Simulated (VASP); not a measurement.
Method: r2SCAN meta-GGA, VASP's PBE PAW potentials (set 64) (plane waves; VASP 6.6.1).

Gaps are without spin-orbit coupling.

### Question
Order these relaxed crystals by band gap, smallest first: AlGa3N4, Pm (6); MgSe, P6_3mc (186); CdS, P6_3mc (186); ZrS2, P-3m1 (164).

### Answer
ZrS2, P-3m1 (164) (1.34 eV), CdS, P6_3mc (186) (1.63 eV), AlGa3N4, Pm (6) (2.85 eV), MgSe, P6_3mc (186) (3.36 eV)
